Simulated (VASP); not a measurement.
# Sc2GaHCNO2F (F-GaN-H chair under Sc2CO2 MXene, AB) in VASP: relaxation of the atoms with PBE+D3(BJ)

Aim: the relaxation of the atoms of Sc2GaHCNO2F (F-GaN-H chair under Sc2CO2 MXene, AB) with PBE+D3(BJ).

All numbers are computed with VASP 6.6.1; they aren't measurements. Logs are shortened: lines on timing, memory, paths and dates and some standing lists are left out, and cuts for length are marked.

### Step 1. The cell of the first run

The cell holds a slab with vacuum, 9 atoms: a = 3.230 Å, b = 3.230 Å, c = 28.729 Å, α = 90.00°, β = 90.00°, γ = 120.00°.

### Step 2. Relaxation of the atoms, PBE+D3(BJ)

INCAR

```
SYSTEM = Sc2GaHCNO2F
PREC = Accurate
ENCUT = 520
EDIFF = 1E-6
ISMEAR = -1
SIGMA = 0.05
LREAL = .False.
LASPH = .True.
NELM = 100
ALGO = Normal
ISIF = 2
LWAVE = .False.
LCHARG = .False.
LDIPOL = .True.
IDIPOL = 3
DIPOL = 0.5 0.5 0.498
GGA = PE
IVDW = 12
IBRION = 2
NSW = 80
EDIFFG = -0.001
EFIELD = -0.1
KPAR = 4
```

KPOINTS

```
Automatic mesh
0
Gamma
  12 12 1
  0 0 0
```

POSCAR

```
Sc2GaHCNO2F
1.0
    3.2295339179      0.0000000000      0.0000000000
   -1.6147669590      2.7968584153      0.0000000000
    0.0000000000      0.0000000000     28.7287829359
H N Ga F O Sc C
1 1 1 1 2 2 1
Direct
    0.6666666667      0.3333333333      0.3132746702
    0.6666666667      0.3333333333      0.3490031086
    0.3333333333      0.6666666667      0.3716757950
    0.3333333333      0.6666666667      0.4324351214
    0.6666666667      0.3333333333      0.5192216778
    0.0000000000      0.0000000000      0.6867253298
    0.0000000000      0.0000000000      0.5437372711
    0.6666666667      0.3333333333      0.6606503481
    0.3333333333      0.6666666667      0.6026715626
```

Potentials or basis: VASP PAW PBE potentials, release 64 (H, N, Ga_d, F, O, Sc_sv, C).

Started as:

```bash
$ cat potpaw_PBE.64/H/POTCAR potpaw_PBE.64/N/POTCAR potpaw_PBE.64/Ga_d/POTCAR potpaw_PBE.64/F/POTCAR potpaw_PBE.64/O/POTCAR potpaw_PBE.64/Sc_sv/POTCAR potpaw_PBE.64/C/POTCAR > POTCAR
$ mpirun -np 4 vasp_std > vasp.out
```

OUTCAR:

```text
SYSTEM = Sc2GaHCNO2F
   PREC = Accurate
   ENCUT = 520
   EDIFF = 1E-6
   ISMEAR = -1
   LREAL = .False.
   LASPH = .True.
   NELM = 100
   ISIF = 2
   GGA = PE
   IVDW = 12
   IBRION = 2
   NSW = 80
   EDIFFG = -0.001
 IVDW          = 12

 ion  position               nearest neighbor table
   1  0.667  0.333  0.313-   2 1.03
   2  0.667  0.333  0.349-   1 1.03   3 1.98   3 1.98   3 1.98
   3  0.333  0.667  0.372-   4 1.75   2 1.98   2 1.98   2 1.98
   4  0.333  0.667  0.432-   3 1.75
   5  0.667  0.333  0.519-   7 1.99   7 1.99   7 1.99
   6  0.000  0.000  0.687-   8 2.01   8 2.01   8 2.01
   7  0.000  0.000  0.544-   5 1.99   5 1.99   5 1.99   9 2.52   9 2.52   9 2.52
   8  0.667  0.333  0.661-   6 2.01   6 2.01   6 2.01   9 2.50   9 2.50   9 2.50
   9  0.333  0.667  0.603-   8 2.50   8 2.50   8 2.50   7 2.52   7 2.52   7 2.52

  LATTYP: Found a hexagonal cell.
 ALAT       =     3.2295339179
 C/A-ratio  =     8.8956436645

  Lattice vectors:

 A1 = (   3.2295339179,   0.0000000000,   0.0000000000)
 A2 = (  -1.6147669590,   2.7968584153,   0.0000000000)
 A3 = (   0.0000000000,   0.0000000000,  28.7287829359)

Analysis of symmetry for initial positions (statically):
=====================================================================
 Subroutine PRICEL returns:
 Original cell was already a primitive cell.

 Routine SETGRP: Setting up the symmetry group for a
 hexagonal supercell.

 Subroutine GETGRP returns: Found  6 space group operations
 (whereof  6 operations were pure point group operations)
 out of a pool of 24 trial point group operations.

The static configuration has the point symmetry C_3v.

Analysis of symmetry for dynamics (positions and initial velocities):
=====================================================================
 An external electric field (EFIELD) may reduce the allowed symmetry operations
 Subroutine PRICEL returns:
 Original cell was already a primitive cell.

 Routine SETGRP: Setting up the symmetry group for a
 hexagonal supercell.

 Subroutine GETGRP returns: Found  6 space group operations
 (whereof  6 operations were pure point group operations)
 out of a pool of 24 trial point group operations.

The dynamic configuration has the point symmetry C_3v.

 Subroutine INISYM returns: Found  6 space group operations
 (whereof  6 operations are pure point group operations),
 and found     1 'primitive' translations

----------------------------------------------------------------------------------------

                                     Primitive cell

  volume of cell :     259.4941

  direct lattice vectors                    reciprocal lattice vectors
     3.229533918  0.000000000  0.000000000     0.309642204  0.178772010  0.000000000
    -1.614766959  2.796858415  0.000000000     0.000000000  0.357544020  0.000000000
     0.000000000  0.000000000 28.728782936     0.000000000  0.000000000  0.034808297

  length of vectors
     3.229533918  3.229533918 28.728782936     0.357544020  0.357544020  0.034808297

  position of ions in fractional coordinates (direct lattice)
     0.666666667  0.333333333  0.313274670
     0.666666667  0.333333333  0.349003109
     0.333333333  0.666666667  0.371675795
     0.333333333  0.666666667  0.432435121
     0.666666667  0.333333333  0.519221678
     0.000000000  0.000000000  0.686725330
     0.000000000  0.000000000  0.543737271
     0.666666667  0.333333333  0.660650348
     0.333333333  0.666666667  0.602671563

  ion indices of the primitive-cell ions
   primitive index   ion index
                 1           1
                 2           2
                 3           3
                 4           4
                 5           5
                 6           6
                 7           7
                 8           8
                 9           9

----------------------------------------------------------------------------------------

 KPOINTS: Automatic mesh

Automatic generation of k-mesh.
 Grid dimensions read from file:
 generate k-points for:   12   12    1

 Generating k-lattice:

  Cartesian coordinates                     Fractional coordinates (reciprocal lattice)
     0.025803517  0.014897667  0.000000000     0.083333333  0.000000000  0.000000000
     0.000000000  0.029795335  0.000000000     0.000000000  0.083333333  0.000000000
     0.000000000  0.000000000  0.034808297     0.000000000  0.000000000  1.000000000

  Length of vectors
     0.029795335  0.029795335  0.034808297

  Shift w.r.t. Gamma in fractional coordinates (k-lattice)
     0.000000000  0.000000000  0.000000000

 Subroutine IBZKPT returns following result:
 ===========================================

 Found     19 irreducible k-points:

 Following reciprocal coordinates:
            Coordinates               Weight
  0.000000  0.000000  0.000000      1.000000
  0.083333  0.000000  0.000000      6.000000
  0.166667  0.000000  0.000000      6.000000
  0.250000  0.000000  0.000000      6.000000
  0.333333  0.000000  0.000000      6.000000
  0.416667  0.000000  0.000000      6.000000
[... 11 lines left out ...]
  0.333333  0.250000  0.000000     12.000000
  0.333333  0.333333  0.000000      2.000000
   k-points           NKPTS =     19   k-points in BZ     NKDIM =     19   number of bands    NBANDS=     38
   number of dos      NEDOS =    301   number of ions     NIONS =      9
   total plane-waves  NPLWV = 124416
   dimension x,y,z NGX =    24 NGY =   24 NGZ =  216
   dimension x,y,z NGXF=    48 NGYF=   48 NGZF=  432
   ions per type =               1   1   1   1   2   2   1
   NGX,Y,Z   is equivalent  to a cutoff of  12.35, 12.35, 12.50 a.u.
   NGXF,Y,Z  is equivalent  to a cutoff of  24.71, 24.71, 25.00 a.u.
 SYSTEM =  Sc2GaHCNO2F
   PREC   = accura    normal or accurate (medium, high low for compatibility)
   ISTART =      0    job   : 0-new  1-cont  2-samecut
   ICHARG =      2    charge: 1-file 2-atom 10-const
   ISPIN  =      1    spin polarized calculation?
   LNONCOLLINEAR =      F non collinear calculations
   LSORBIT =      F    spin-orbit coupling
   LASPH  =      T    aspherical Exc in radial PAW
   ENCUT  =  520.0 eV  38.22 Ry    6.18 a.u.   6.00  6.00 53.42*2*pi/ulx,y,z
   NELM   =    100;   NELMIN=  2; NELMDL= -5     # of ELM steps
   EDIFF  = 0.1E-05   stopping-criterion for ELM
   LREAL  =      F    real-space projection
   EDIFFG = -.1E-02   stopping-criterion for IOM
   NSW    =     80    number of steps for IOM
   IBRION =      2    ionic relax: 0-MD 1-quasi-New 2-CG
   NFREE  =      1    steps in history (QN), initial steepest desc. (CG)
   ISIF   =      2    stress and relaxation
   ISYM   =      2    0-nonsym 1-usesym 2-fastsym
   POTIM  = 0.5000    time-step for ionic-motion
   TEBEG  =    0.0;   TEEND  =   0.0 temperature during run
   PSTRESS=    0.0 pullay stress
   NELECT =      64.0000    total number of electrons
   NUPDOWN=      -1.0000    fix difference up-down
   EMIN   =  10.00;   EMAX   =-10.00  energy-range for DOS
   EFERMI =   0.00;   METHOD = LEGACY
   ISMEAR =    -1;   SIGMA  =   0.05  broadening in eV -4-tet -1-fermi 0-gaus
   EFERMI_NEDOS =   21; number of points for ismear=-14 and -15
   IALGO  =     38    algorithm
   IMIX   =      4    mixing-type and parameters
     AMIX     =   0.40;   BMIX     =  1.00
     AMIX_MAG =   1.60;   BMIX_MAG =  1.00
  volume/ion in A,a.u.               =      28.83       194.57
  Fermi-wavevector in a.u.,A,eV,Ry     =   1.026658  1.940102 14.340893  1.054026
  Thomas-Fermi vector in A             =   2.160562
   LORBIT       =      0    0 simple, 1 ext, 2 COOP (PROOUT), +10 PAW based schemes
   GGA     = PE    functional components
   LHFCALC =     F    Hartree Fock is set to
   AEXX    =    0.0000 exact exchange contribution
   IVDW    =    12    specifies the selected vdW correction
   LEPSILON=     F    determine dielectric tensor
   LRPA    =     F    only Hartree local field effects (RPA)
 conjugate gradient relaxation of ions
 non-spin polarized calculation
  energy-cutoff  :      520.00
  volume of cell :      259.49
 maximum number of plane-waves:      7068
   NGX = 13   NGY = 13   NGZ =107

--------------------------------------- Ionic step        1  -------------------------------------------

 number of electron      64.0000007 magnetization

 Free energy of the ion-electron system (eV)
  ---------------------------------------------------
  ext. energy  EPLUGINS =         0.00000000
  ---------------------------------------------------
  free energy    TOTEN  =       -60.83365754 eV

  energy without entropy =      -60.80438288  energy(sigma->0) =      -60.81902021

------------------------ aborting loop because EDIFF is reached ----------------------------------------

 Edisp (eV)   -1.32157

 E8    (eV) :    -0.5424

  FORCE on cell =-STRESS in cart. coord.  units (eV):
  Direction    XX          YY          ZZ          XY          YZ          ZX
  --------------------------------------------------------------------------------------
  -------------------------------------------------------------------------------------
  Total       0.40983     0.40983     0.32407    -0.00000     0.00000    -0.00000
  in kB       2.53036     2.53036     2.00088    -0.00000     0.00000    -0.00000
  external pressure =        2.35 kB  Pullay stress =        0.00 kB
[... 118 lines left out ...]
  FREE ENERGIE OF THE ION-ELECTRON SYSTEM (eV)
  ---------------------------------------------------
  free  energy   TOTEN  =       -62.1558040269 eV

  energy  without entropy=      -62.1265604670  energy(sigma->0) =      -62.14118225

[... ionic steps 4 to 56 ...]

--------------------------------------- Ionic step       57  -------------------------------------------

 number of electron      64.0000004 magnetization

------------------------ aborting loop because EDIFF is reached ----------------------------------------

 Edisp (eV)   -1.32110

 E8    (eV) :    -0.5422
[... 83 lines left out ...]
  energy  without entropy=      -62.1268767645  energy(sigma->0) =      -62.14147472

--------------------------------------- Ionic step       59  -------------------------------------------

 number of electron      64.0000004 magnetization

 dipolmoment           0.000000      0.000000      0.161057 electrons x Angstroem

 Free energy of the ion-electron system (eV)
  ---------------------------------------------------
  ext. energy  EPLUGINS =         0.00000000
  ---------------------------------------------------
  free energy    TOTEN  =       -60.83498305 eV

  energy without entropy =      -60.80579106  energy(sigma->0) =      -60.82038706

 E-fermi :  -1.1111     XC(G=0):  -4.8645

 val. band max:       -1.1453699250   @ k =   0.1667   0.1667   0.0000
 cond. band min:      -1.1047440537   @ k =   0.0833   0.0000   0.0000
 fundamental gap:      0.0406258713
 Fermi energy:        -1.1110827419

 k-point     1 :       0.0000    0.0000    0.0000
  band No.  band energies     occupation
      1     -49.0360      2.00000
      2     -48.9443      2.00000
      3     -27.8018      2.00000
      4     -27.6907      2.00000
      5     -27.4965      2.00000
      6     -27.4965      2.00000
[... 768 lines left out ...]
     37       3.3780      0.00000
     38       3.9941      0.00000

------------------------ aborting loop because EDIFF is reached ----------------------------------------

 vacuum level on the upper side and lower side of the slab       (xc-potential included)         2.891        -3.172

 Edisp (eV)   -1.32109

 E8    (eV) :    -0.5422

  FORCE on cell =-STRESS in cart. coord.  units (eV):
  Direction    XX          YY          ZZ          XY          YZ          ZX
  --------------------------------------------------------------------------------------
  -------------------------------------------------------------------------------------
  Total       0.26207     0.26207    -0.10996    -0.00000     0.00000    -0.00000
  in kB       1.61806     1.61806    -0.67893    -0.00000     0.00000    -0.00000
  external pressure =        0.85 kB  Pullay stress =        0.00 kB
[... 24 lines left out ...]
  FREE ENERGIE OF THE ION-ELECTRON SYSTEM (eV)
  ---------------------------------------------------
  free  energy   TOTEN  =       -62.1560730863 eV

  energy  without entropy=      -62.1268810944  energy(sigma->0) =      -62.14147709

 reached required accuracy - stopping structural energy minimisation

 vacuum level on the upper side and lower side of the slab         6.038        -0.082
```

It took 18 min on 4 MPI ranks of AMD EPYC 7R43 (Zen 3), shared host; peak memory 0.54 GiB.

Results:

```yaml
Free_energy: -62.1561 eV
Energy_gained_by_relaxing: 0.1 meV/atom
Ionic_steps: 59
Band_gap_on_the_k_mesh: zero (band 32 reaches -0.74 eV, above the bottom of band 33 at -1.93 eV)
Dispersion_energy_per_atom: -0.147 eV
```

Step by step:
| step | energy change (eV) | largest force (eV/Å) | pressure (GPa) |
| --- | --- | --- | --- |
| 1 | 0.0000 | 0.1539 | 0.24 |
| 3 | -0.0006 | 0.0557 | 0.16 |
| 5 | -0.0008 | 0.0473 | 0.12 |
| 7 | -0.0008 | 0.0123 | 0.11 |
| 9 | -0.0008 | 0.0080 | 0.10 |
| 11 | -0.0008 | 0.0073 | 0.10 |
| 13 | -0.0008 | 0.0176 | 0.10 |
| 15 | -0.0008 | 0.0052 | 0.09 |
| 17 | -0.0008 | 0.0047 | 0.09 |
| 19 | -0.0008 | 0.0041 | 0.10 |
| 21 | -0.0008 | 0.0097 | 0.10 |
| 23 | -0.0008 | 0.0073 | 0.10 |
| 25 | -0.0008 | 0.0067 | 0.10 |
| 27 | -0.0008 | 0.0064 | 0.09 |
| 29 | -0.0008 | 0.0025 | 0.09 |
| 31 | -0.0008 | 0.0027 | 0.09 |
| 33 | -0.0008 | 0.0027 | 0.10 |
| 35 | -0.0008 | 0.0020 | 0.09 |
| 37 | -0.0008 | 0.0044 | 0.10 |
| 39 | -0.0008 | 0.0028 | 0.09 |
| 41 | -0.0008 | 0.0029 | 0.09 |
| 43 | -0.0008 | 0.0071 | 0.09 |
| 45 | -0.0008 | 0.0059 | 0.09 |
| 47 | -0.0008 | 0.0034 | 0.09 |
| 49 | -0.0008 | 0.0137 | 0.08 |
| 51 | -0.0008 | 0.0059 | 0.08 |
| 53 | -0.0008 | 0.0052 | 0.08 |
| 55 | -0.0008 | 0.0015 | 0.08 |
| 57 | -0.0008 | 0.0011 | 0.09 |
| 59 | -0.0008 | 0.0009 | 0.09 |

Final structure:
```
H N Ga F O Sc C
1.0
     3.22953    0.00000    0.00000
    -1.61477    2.79686    0.00000
     0.00000    0.00000   28.72878
H N Ga F O Sc C
1 1 1 1 2 2 1
Direct
  0.66667 0.33333 0.31317
  0.66667 0.33333 0.34891
  0.33333 0.66667 0.37165
  0.33333 0.66667 0.43260
  0.66667 0.33333 0.51900
  0.00000 0.00000 0.68693
  0.00000 0.00000 0.54377
  0.66667 0.33333 0.66069
  0.33333 0.66667 0.60267
```
